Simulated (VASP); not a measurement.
These are LDA (Ceperley-Alder, Perdew-Zunger), VASP's LDA PAW potentials (set 64) (plane waves; VASP) values and carry that method's errors.

VASP ran on this input.

POSCAR:
```
Si3N4
7.9204640
  1.0000000000   0.0000000000   0.0000000000
 -0.5000000000   0.8660253995   0.0000000000
  0.0000000000   0.0000000000   0.7248033701
Si N
12 16
Cart
 -0.2029550000   0.4932794073   0.1423513819
  0.1742850000   0.4436215109   0.1423513819
  0.0286700000   0.7951498808   0.1423513819
  0.5286700000   0.0708755187   0.5047530669
  0.2970450000   0.3727459922   0.5047530669
  0.6742850000   0.4224038886   0.5047530669
  0.8301750000   0.1447907865   0.7164536353
  0.4595200000   0.6465572428   0.7164536353
  0.2103050000   0.0746773702   0.7164536353
 -0.2896950000   0.7913480293   0.3540519502
  0.3301750000   0.7212346130   0.3540519502
 -0.0404800000   0.2194681567   0.3540519502
  0.1494500000   0.3377499058   0.3399835168
  0.1327750000   0.8265779426   0.3399835168
 -0.2822250000   0.5677229507   0.3399835168
  0.2177750000   0.2983024489   0.7023852019
  0.6494500000   0.5282754937   0.7023852019
  0.6327750000   0.0394474569   0.7023852019
  0.0000000000   0.0000000000   0.7168377811
  0.0000000000   0.0000000000   0.3544360960
  0.8390150000   0.2725641740   0.5326217565
  0.3444450000   0.5903262136   0.5326217565
  0.3165400000   0.0031350119   0.5326217565
 -0.1834600000   0.8628903876   0.1702200715
  0.3390150000   0.5934612255   0.1702200715
 -0.1555550000   0.2756991859   0.1702200715
  0.5000005000   0.2886748445   0.4644177594
 -0.0000005000   0.5773505550   0.1020160743
```

**KPOINTS**
```
kpoints
0
gamma
4 4 5
0 0 0
```

INCAR:
```
! general
SYSTEM  =  Si3N4
PREC    =  Accurate
ENCUT   =  400
LREAL   =  Auto   ! projection in real space or not
LASPH   =  .TRUE.   ! aspherical one-centre terms

! electronic loop
EDIFF   =  1E-6
NELM    =  100   ! most electronic steps
ALGO    =  Normal   ! blocked Davidson

! smearing
ISMEAR  =  0   ! Gaussian
SIGMA   =  0.01   ! width (eV)

! ions
ISIF    =  2

! output
LWAVE   =  .FALSE.
LCHARG  =  .FALSE.
```

POTCAR, in this order: Si N (LDA.64 set). Program: vasp_std.

At this cut-off the stress carries a Pulay error, which pulls relaxed volumes low.

Problem. Estimate the energy per atom (σ→0), pressure, largest force, band gap (on the k-mesh).

Solution. 
- energy per atom (σ→0) = -8.992 eV/atom
- band gap (on the k-mesh) = 4.34 eV
- pressure = -20.48 GPa
- largest force = 0.01986 Ry/bohr

File OSZICAR:
```
...
DAV:   8    -0.251815356142E+03    0.31052E+00   -0.28384E-01  2552   0.206E+00    0.279E+00
DAV:   9    -0.251769055459E+03    0.46301E-01   -0.48894E-02  2632   0.868E-01    0.438E-01
DAV:  10    -0.251769928094E+03   -0.87263E-03   -0.93531E-03  2584   0.326E-01    0.242E-01
DAV:  11    -0.251769733985E+03    0.19411E-03   -0.18922E-03  2648   0.175E-01    0.922E-02
DAV:  12    -0.251769777608E+03   -0.43623E-04   -0.27229E-04  2560   0.578E-02    0.290E-02
DAV:  13    -0.251769771555E+03    0.60530E-05   -0.47703E-05  2608   0.251E-02    0.111E-02
DAV:  14    -0.251769771906E+03   -0.35055E-06   -0.83660E-06  2568   0.106E-02
   1 F= -.25176977E+03 E0= -.25176977E+03  d E =-.735556E-38
```

The structure is α-Si3N4 (P31c) from a computed database, with its cell scaled. Neither cell nor atoms were relaxed at this level, and the negative pressure shows that the cell is stretched.
